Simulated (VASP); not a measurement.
**Gap, carriers and strain in SnMo (Fm-3m)**

The runs below take SnMo at its given cell and follow the band edges through several levels. The cell is generated by rule, not measured, and may not be a known phase.

Calculated with VASP 6.6.1; LDA; plane waves and PAW (Mo_sv, Sn_d), in the first sound run; inputs show where later runs differ.

This is a report of a sequence of runs, with most program output left out.

The structure was built from a prototype and need not be the compound's stable phase.

### 1. The starting structure

The structure is cubic, space group Fm-3m (No. 225). The conventional cell has a = 5.900 Å, b = 5.900 Å, c = 5.900 Å, α = 90.00°, β = 90.00°, γ = 90.00°. Nearest to Mo lie 6 Sn at 2.95 Å. Sn has 6 Mo at 2.95 Å nearest. Farther neighbours are not listed.

Structure file:

```xyz
2
Lattice="0.0000 2.9500 2.9500 2.9500 0.0000 2.9500 2.9500 2.9500 0.0000" Properties=species:S:1:pos:R:3 pbc="T T T"
Mo    0.0000    0.0000    0.0000
Sn    2.9500    2.9500    2.9500
```

### 2. Relaxation of the atoms

The cell is kept as given; the atoms are relaxed first, so that no residual force shifts the band edges.

INCAR reads:

```
SYSTEM = SnMo
PREC = Accurate
ENCUT = 400
EDIFF = 1E-06
NELM = 100
ISMEAR = 0
SIGMA = 0.02
LREAL = .FALSE.
ALGO = Normal
GGA = CA
NBANDS = 20
LASPH = .TRUE.
LORBIT = 11
LWAVE = .FALSE.
LCHARG = .FALSE.
KPAR = 4
IBRION = 2
NSW = 40
ISIF = 2
EDIFFG = -0.005
```

POSCAR reads:

```
SnMo
1.0
    0.0000000000      2.9500000000      2.9500000000
    2.9500000000      0.0000000000      2.9500000000
    2.9500000000      2.9500000000      0.0000000000
Mo Sn
1 1
Direct
    0.0000000000      0.0000000000      0.0000000000
    0.5000000000      0.5000000000      0.5000000000
```

KPOINTS reads:

```
Automatic mesh
0
Gamma
8 8 8
0 0 0
```

Potentials, in the order of the species: Mo_sv and Sn_d (LDA family, release 64).

Started as:

```bash
$ mpirun -np 4 vasp_std
```

Run time: 6.6 s. Hardware: 4 MPI ranks of Intel Xeon Platinum 8259CL at 2.50GHz (Skylake/Cascade Lake), shared host; peak memory 0.56 GiB.

The k-mesh is coarse for a metal. The run keeps the 48 symmetry operations of its start, so it cannot find a distortion of lower symmetry.

The forces vanish from the start, and no atom moves.

This step gave:

```
SCF cycles              : 12
electrons               : 28
bands                   : 20
irreducible k-points    : 29
symmetry operations     : 48
free energy (TOTEN)     : -13.91 eV
energy at zero smearing : -13.91 eV
Fermi energy            : 7.026 eV
pressure                : -20.45 GPa
metallic                : yes
```

### 3. Bands on a dense mesh

A dense even mesh and a path are solved together, since either alone can miss a band edge.

INCAR: that of step 2 with these lines changed.

```diff
@@ -10,3 +10,3 @@
 GGA = CA
-NBANDS = 20
+NBANDS = 26
 LASPH = .TRUE.
@@ -16,5 +16,2 @@
 KPAR = 4
-IBRION = 2
-NSW = 40
 ISIF = 2
-EDIFFG = -0.005
```

POSCAR is that of step 2.

KPOINTS reads:

```
Automatic mesh
0
Gamma
12 12 12
0 0 0
```

KPOINTS_OPT reads:

```
Line mode
24
Line-mode
Reciprocal
  0.00000000   0.00000000   0.00000000 GAMMA
  0.50000000   0.00000000   0.50000000 X

  0.50000000   0.00000000   0.50000000 X
  0.50000000   0.25000000   0.75000000 W

  0.50000000   0.25000000   0.75000000 W
  0.37500000   0.37500000   0.75000000 K

  0.37500000   0.37500000   0.75000000 K
  0.00000000   0.00000000   0.00000000 GAMMA

  0.00000000   0.00000000   0.00000000 GAMMA
  0.50000000   0.50000000   0.50000000 L

  0.50000000   0.50000000   0.50000000 L
  0.62500000   0.25000000   0.62500000 U

  0.62500000   0.25000000   0.62500000 U
  0.50000000   0.25000000   0.75000000 W

  0.50000000   0.25000000   0.75000000 W
  0.50000000   0.50000000   0.50000000 L

  0.50000000   0.50000000   0.50000000 L
  0.37500000   0.37500000   0.75000000 K

  0.62500000   0.25000000   0.62500000 U
  0.50000000   0.00000000   0.50000000 X
```

Started as:

```bash
$ mpirun -np 4 vasp_std
```

The job ended after 41 s (4 MPI ranks; peak memory 0.83 GiB; 2.4 min of CPU time).

This step gave:

```
bands                : 26
irreducible k-points : 72
Fermi energy         : 6.998 eV
pressure             : -20.46 GPa
```

Electronic bands along the path, in eV, zero at the Fermi level; # counts the bands kept:

```csv
point,#1,#2,#3,#4,#5,#6,#7,#8
Γ,-9.07,-0.79,-0.79,-0.79,-0.48,-0.48,2.64,2.64
0.52 of the way,-8.04,-2.59,-1.29,-0.77,-0.77,-0.26,2.13,2.13
X,-7.12,-2.73,-1.65,-0.05,0.19,0.19,0.40,0.40
0.52 of the way,-6.97,-2.66,-1.98,-1.59,0.40,0.46,0.51,0.74
W,-6.81,-2.41,-2.41,-2.31,0.40,0.63,0.63,0.80
0.52 of the way,-6.85,-2.64,-2.55,-1.80,0.08,0.28,0.75,1.22
K,-6.87,-2.74,-2.59,-1.50,-0.26,0.22,0.81,1.32
0.52 of the way,-8.03,-2.41,-1.75,-1.66,-0.46,-0.05,1.40,2.33
Γ,-9.07,-0.79,-0.79,-0.79,-0.48,-0.48,2.64,2.64
0.48 of the way,-8.35,-2.00,-1.49,-1.49,-0.39,-0.39,0.97,4.18
L,-6.84,-4.37,-2.17,-2.17,0.08,0.08,0.62,4.73
0.48 of the way,-6.83,-3.92,-2.25,-1.99,0.04,0.09,0.55,3.16
U,-6.87,-2.74,-2.59,-1.50,-0.26,0.22,0.81,1.32
0.48 of the way,-6.85,-2.64,-2.55,-1.80,0.08,0.28,0.75,1.22
W,-6.81,-2.41,-2.41,-2.31,0.40,0.63,0.63,0.80
0.48 of the way,-6.82,-3.68,-2.27,-1.95,0.05,0.15,0.51,2.91
L,-6.84,-4.37,-2.17,-2.17,0.08,0.08,0.62,4.73
0.48 of the way,-6.83,-3.92,-2.25,-1.99,0.04,0.09,0.55,3.16
K,-6.87,-2.74,-2.59,-1.50,-0.26,0.22,0.81,1.32
jump to U,-6.87,-2.74,-2.59,-1.50,-0.26,0.22,0.81,1.32
0.48 of the way,-7.04,-2.70,-1.93,-0.87,-0.22,0.35,0.52,1.24
X,-7.12,-2.73,-1.65,-0.05,0.19,0.19,0.40,0.40
```

Of the projections kept (Mo, Sn), the largest for each band there; the rest of the weight can lie on other orbitals:

```csv
point,#1,#2,#3,#4,#5,#6,#7,#8
Γ,Sn 0.84,Mo 0.97,Mo 0.97,Mo 0.97,Mo 0.94,Mo 0.94,Sn 0.93,Sn 0.93
X,Sn 0.80,Sn 0.81,Mo 0.94,Mo 0.95,Sn 0.86,Sn 0.86,Mo 1.00,Mo 1.00
W,Sn 0.83,Mo 0.54,Mo 0.54,Mo 0.63,Mo 1.00,Mo 0.82,Mo 0.82,Mo 0.89
K,Sn 0.83,Mo 0.58,Sn 0.60,Mo 0.72,Mo 0.85,Mo 1.00,Mo 0.93,Mo 0.89
Γ,Sn 0.84,Mo 0.97,Mo 0.97,Mo 0.97,Mo 0.94,Mo 0.94,Sn 0.93,Sn 0.93
L,Sn 0.95,Mo 0.52,Mo 0.75,Mo 0.75,Mo 0.99,Mo 0.99,Mo 0.95,Sn 0.84
```

At -20.5 GPa the cell is away from the equilibrium volume of this level: left free, it would shrink.

### 4. Bands with spin-orbit coupling

This step: LDA, spin-orbit coupling; plane waves and PAW (Mo_sv, Sn_d); invented cell (VASP 6.6.1).

Spin-orbit coupling can split and shift the band edges, more so for heavy elements, so the bands are solved again with spinors.

INCAR: that of step 3 with these lines changed.

```diff
@@ -10,4 +10,9 @@
 GGA = CA
-NBANDS = 26
+LNONCOLLINEAR = .TRUE.
+MAGMOM = 0 0 0 0 0 0
+NBANDS = 40
+GGA_COMPAT = .FALSE.
 LASPH = .TRUE.
+LSORBIT = .TRUE.
+LMAXMIX = 4
 LORBIT = 11
```

POSCAR is that of step 3.

KPOINTS reads:

```
Automatic mesh
0
Gamma
8 8 8
0 0 0
```

KPOINTS_OPT: that of step 3 with these lines changed.

```diff
@@ -1,3 +1,3 @@
 Line mode
-24
+16
 Line-mode
```

Started as:

```bash
$ mpirun -np 4 vasp_ncl
```

Run time: 1.7 min. Hardware: 4 MPI ranks; peak memory 1.1 GiB; 5.9 min of CPU time.

Numbers from this step:

- bands: 40
- irreducible k-points: 29
- free energy (TOTEN): -14.08 eV
- energy at zero smearing: -14.08 eV
- Fermi energy: 7.013 eV
- pressure: -20.39 GPa

The spin moment in the PAW sphere vanishes on all atoms.

On-site spin-orbit energy by atom:

```csv
atom,on-site spin-orbit energy (eV)
Mo1,-0.224
Sn2,-0.120
```

The electronic bands at the labelled points (eV, zero at the Fermi level; # counts the bands kept):

```csv
point,#7,#8,#9,#10,#11,#12,#13,#14
Γ,-0.71,-0.71,-0.46,-0.46,-0.46,-0.46,2.10,2.10
0.53 of the way,-0.86,-0.86,-0.69,-0.69,-0.25,-0.25,1.89,1.89
X,-0.06,-0.06,-0.03,-0.03,0.34,0.34,0.38,0.38
0.53 of the way,-1.63,-1.63,0.37,0.37,0.43,0.43,0.54,0.54
W,-2.29,-2.29,0.38,0.38,0.55,0.55,0.68,0.68
0.53 of the way,-1.80,-1.80,0.06,0.06,0.26,0.26,0.75,0.75
K,-1.51,-1.51,-0.26,-0.26,0.21,0.21,0.81,0.81
0.47 of the way,-1.80,-1.80,-0.40,-0.40,0.04,0.04,1.33,1.33
Γ,-0.71,-0.71,-0.46,-0.46,-0.46,-0.46,2.10,2.10
0.47 of the way,-1.46,-1.46,-0.42,-0.42,-0.39,-0.39,0.99,0.99
L,-2.15,-2.15,0.04,0.04,0.08,0.08,0.63,0.63
0.47 of the way,-2.01,-2.01,0.02,0.02,0.09,0.09,0.56,0.56
U,-1.51,-1.51,-0.26,-0.26,0.21,0.21,0.81,0.81
0.47 of the way,-1.80,-1.80,0.06,0.06,0.26,0.26,0.75,0.75
W,-2.29,-2.29,0.38,0.38,0.55,0.55,0.68,0.68
0.47 of the way,-1.95,-1.95,0.03,0.03,0.14,0.14,0.52,0.52
L,-2.15,-2.15,0.04,0.04,0.08,0.08,0.63,0.63
0.47 of the way,-2.01,-2.01,0.02,0.02,0.09,0.09,0.56,0.56
K,-1.51,-1.51,-0.26,-0.26,0.21,0.21,0.81,0.81
jump to U,-1.51,-1.51,-0.26,-0.26,0.21,0.21,0.81,0.81
0.47 of the way,-0.93,-0.93,-0.23,-0.23,0.32,0.32,0.53,0.53
X,-0.06,-0.06,-0.03,-0.03,0.34,0.34,0.38,0.38
```

Of the projections kept (Mo, Sn), the largest for each band there; the rest of the weight can lie on other orbitals:

```csv
point,#7,#8,#9,#10,#11,#12,#13,#14
Γ,Mo 0.97,Mo 0.97,Mo 0.94,Mo 0.94,Mo 0.94,Mo 0.94,Sn 0.93,Sn 0.93
X,Mo 0.96,Mo 0.96,Sn 0.86,Sn 0.86,Mo 1.00,Mo 1.00,Sn 0.86,Sn 0.86
W,Mo 0.64,Mo 0.64,Mo 0.99,Mo 0.99,Mo 0.82,Mo 0.82,Mo 0.83,Mo 0.83
K,Mo 0.72,Mo 0.72,Mo 0.85,Mo 0.85,Mo 1.00,Mo 1.00,Mo 0.93,Mo 0.93
Γ,Mo 0.97,Mo 0.97,Mo 0.94,Mo 0.94,Mo 0.94,Mo 0.94,Sn 0.93,Sn 0.93
L,Mo 0.76,Mo 0.76,Mo 1.00,Mo 1.00,Mo 0.99,Mo 0.99,Mo 0.96,Mo 0.96
```

### 5. Orbitals for bands with HSE06

This step: PBE; plane waves and PAW (Mo_sv, Sn_d); invented cell (VASP 6.6.1).

The hybrid starts from PBE orbitals, which saves many expensive cycles.

INCAR reads:

```
SYSTEM = SnMo
PREC = Accurate
ENCUT = 400
EDIFF = 1E-05
NELM = 100
ISMEAR = 0
SIGMA = 0.02
LREAL = .FALSE.
ALGO = Normal
GGA = PE
NBANDS = 20
LASPH = .TRUE.
LORBIT = 11
LWAVE = .TRUE.
LCHARG = .FALSE.
KPAR = 4
```

POSCAR is that of step 4.

KPOINTS reads:

```
Automatic mesh
0
Gamma
4 4 4
0 0 0
```

Started as:

```bash
$ mpirun -np 4 vasp_std
```

Run time: 4.2 s. Hardware: 4 MPI ranks; peak memory 0.56 GiB; 13 s of CPU time.

The PAW data sets were made with LDA, a small mismatch for this functional.

This step gave:

* SCF cycles: 11
* bands: 20
* irreducible k-points: 8
* free energy (TOTEN): -12.38 eV
* energy at zero smearing: -12.38 eV
* Fermi energy: 7.253 eV
* pressure: -15.32 GPa

### 6. Bands with HSE06

This step: HSE06; plane waves and PAW (Mo_sv, Sn_d); invented cell (VASP 6.6.1).

A quarter of screened exact exchange corrects much of the semilocal gap error; its cost forces a coarser mesh.

INCAR reads:

```
SYSTEM = SnMo
PREC = Accurate
ENCUT = 400
EDIFF = 1E-06
NELM = 100
ISMEAR = 0
SIGMA = 0.02
LREAL = .FALSE.
ALGO = Normal
LHFCALC = .TRUE.
AEXX = 0.25
GGA = PE
HFSCREEN = 0.2
LASPH = .TRUE.
NBANDS = 20
PRECFOCK = Fast
LORBIT = 11
LWAVE = .FALSE.
LCHARG = .FALSE.
KPAR = 4
ISIF = 2
```

POSCAR is that of step 5.

KPOINTS is that of step 5.

KPOINTS_OPT: that of step 4 with these lines changed.

```diff
@@ -1,3 +1,3 @@
 Line mode
-16
+8
 Line-mode
```

The run starts from files that an earlier step left in the folder.

Started as:

```bash
$ mpirun -np 4 vasp_std
```

It took 9.6 min on 4 MPI ranks; peak memory 1 GiB; 34 min of CPU time.

The k-mesh is coarse for exact exchange; levels may shift by about 0.1 eV on a finer one.

Numbers from this step:

| Property | Result |
| --- | --- |
| SCF cycles | 10 |
| free energy (TOTEN) | -14.53 eV |
| energy at zero smearing | -14.53 eV |
| Fermi energy | 7.118 eV |
| pressure | -19.27 GPa |

Electronic bands along the path, in eV, zero at the Fermi level; # counts the bands kept:

```csv
point,#1,#2,#3,#4,#5,#6,#7,#8
Γ,-10.11,-0.87,-0.87,-0.87,-0.73,-0.73,3.11,3.11
0.57 of the way,-8.75,-3.20,-1.54,-0.72,-0.72,-0.37,2.49,2.49
X,-7.90,-3.19,-1.89,-0.13,0.27,0.27,0.90,0.90
0.43 of the way,-7.77,-3.12,-2.17,-1.50,0.55,0.90,0.92,0.96
W,-7.52,-2.78,-2.78,-2.64,0.90,0.98,0.98,1.12
0.57 of the way,-7.57,-3.03,-2.96,-2.05,0.26,0.69,1.26,1.61
K,-7.59,-3.11,-3.01,-1.80,-0.05,0.64,1.33,1.70
0.43 of the way,-8.48,-3.31,-2.31,-2.16,-0.21,0.31,1.74,2.66
Γ,-10.11,-0.87,-0.87,-0.87,-0.73,-0.73,3.11,3.11
0.43 of the way,-9.44,-1.97,-1.68,-1.68,-0.44,-0.44,1.58,4.56
L,-7.51,-4.95,-2.60,-2.60,0.36,0.36,1.19,5.20
0.43 of the way,-7.51,-4.54,-2.65,-2.42,0.32,0.40,1.07,3.97
U,-7.59,-3.11,-3.01,-1.80,-0.05,0.64,1.33,1.70
0.43 of the way,-7.57,-3.03,-2.96,-2.05,0.26,0.69,1.26,1.61
W,-7.52,-2.78,-2.78,-2.64,0.90,0.98,0.98,1.12
0.43 of the way,-7.52,-4.03,-2.69,-2.30,0.38,0.46,0.99,3.19
L,-7.51,-4.95,-2.60,-2.60,0.36,0.36,1.19,5.20
0.43 of the way,-7.51,-4.54,-2.65,-2.42,0.32,0.40,1.07,3.97
K,-7.59,-3.11,-3.01,-1.80,-0.05,0.64,1.33,1.70
jump to U,-7.59,-3.11,-3.01,-1.80,-0.05,0.64,1.33,1.70
0.57 of the way,-7.83,-3.15,-2.09,-0.88,-0.03,0.85,0.98,1.19
X,-7.90,-3.19,-1.89,-0.13,0.27,0.27,0.90,0.90
```

Of the projections kept (Mo, Sn), the largest for each band there; the rest of the weight can lie on other orbitals:

```csv
point,#1,#2,#3,#4,#5,#6,#7,#8
Γ,Sn 0.84,Mo 0.96,Mo 0.96,Mo 0.96,Mo 0.94,Mo 0.94,Sn 0.94,Sn 0.94
X,Sn 0.78,Sn 0.81,Mo 0.94,Mo 0.95,Sn 0.86,Sn 0.86,Mo 1.00,Mo 1.00
W,Sn 0.82,Mo 0.51,Mo 0.51,Mo 0.64,Mo 1.00,Mo 0.83,Mo 0.83,Mo 0.88
K,Sn 0.82,Mo 0.58,Sn 0.63,Mo 0.72,Mo 0.83,Mo 1.00,Mo 0.94,Mo 0.87
Γ,Sn 0.84,Mo 0.96,Mo 0.96,Mo 0.96,Mo 0.94,Mo 0.94,Sn 0.94,Sn 0.94
L,Sn 0.95,Mo 0.51,Mo 0.74,Mo 0.74,Mo 1.00,Mo 1.00,Mo 0.95,Sn 0.87
```

### 7. Summary of results

```
gap, LDA                               : none
gap with spin-orbit coupling           : none
gap, HSE06 without spin-orbit coupling : none
```

In words: At this level the bands overlap or touch. Masses were not obtained, since there is no gap at this level. The strain response was not obtained, since there is no gap at this level.

[Lines on the potential files, build, host, timing and source positions are cut from VASP's logs without a mark.]

[Logs are printed without paths, hosts, clocks, repeated set-up lines and the standing remarks that a program may print on its own settings, such as how far it seeks lower states.]

[Hosts, paths, dates, database ids (printed as entryN), source tags and the programs' standing remarks are cut or masked in the printed files.]

[In band tables of VASP the shares of atoms and orbitals are scaled to a sum of 1 inside the atoms' spheres.]
